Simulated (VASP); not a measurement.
The cell holds one CdO (rock salt) (110) slab, with vacuum along c, ions free to move until forces fall under 0.03 eV/Å, no reconstruction beyond this cell, dipole correction on.

Input:

```yaml
crystal:
  lattice:
    - [3.38181, 0.00000, 0.00000]
    - [0.00000, 4.78261, 0.00000]
    - [0.00000, 0.00000, 32.17271]
  atoms:
    - { symbol: Cd, position: [0.00000, 0.00000, 0.26566] }
    - { symbol: Cd, position: [0.50000, 0.50000, 0.31361] }
    - { symbol: Cd, position: [0.00000, 0.00000, 0.36891] }
    - { symbol: Cd, position: [0.50000, 0.50000, 0.42068] }
    - { symbol: Cd, position: [0.00000, 0.00000, 0.47387] }
    - { symbol: Cd, position: [0.50000, 0.50000, 0.52613] }
    - { symbol: Cd, position: [0.00000, 0.00000, 0.57932] }
    - { symbol: Cd, position: [0.50000, 0.50000, 0.63109] }
    - { symbol: Cd, position: [0.00000, 0.00000, 0.68639] }
    - { symbol: Cd, position: [0.50000, 0.50000, 0.73434] }
    - { symbol: O, position: [0.50000, 0.00000, 0.31436] }
    - { symbol: O, position: [0.00000, 0.50000, 0.26579] }
    - { symbol: O, position: [0.50000, 0.00000, 0.42064] }
    - { symbol: O, position: [0.00000, 0.50000, 0.36859] }
    - { symbol: O, position: [0.50000, 0.00000, 0.52621] }
    - { symbol: O, position: [0.00000, 0.50000, 0.47379] }
    - { symbol: O, position: [0.50000, 0.00000, 0.63141] }
    - { symbol: O, position: [0.00000, 0.50000, 0.57936] }
    - { symbol: O, position: [0.50000, 0.00000, 0.73421] }
    - { symbol: O, position: [0.00000, 0.50000, 0.68564] }
```

Level of theory: PBE GGA, VASP's PBE PAW potentials (set 64) (plane waves; VASP 6.6.1). Run with 450 eV cut-off, 6×4×1 Γ-centred mesh, Gaussian smearing of 0.050 eV, potentials Cd O.

Slab and bulk use different k-meshes, so the surface energy is good to a few per cent at best.

```
Property                                                    Result
------------------------  ----------------------------------------
surface energy                                           1.14 J/m²
work function                                              5.03 eV
band gap (on the k-mesh)  none (metal, semimetal or under 0.01 eV)
```

The cell is a thin slab with vacuum, built from CdO (rock salt): (110) face.
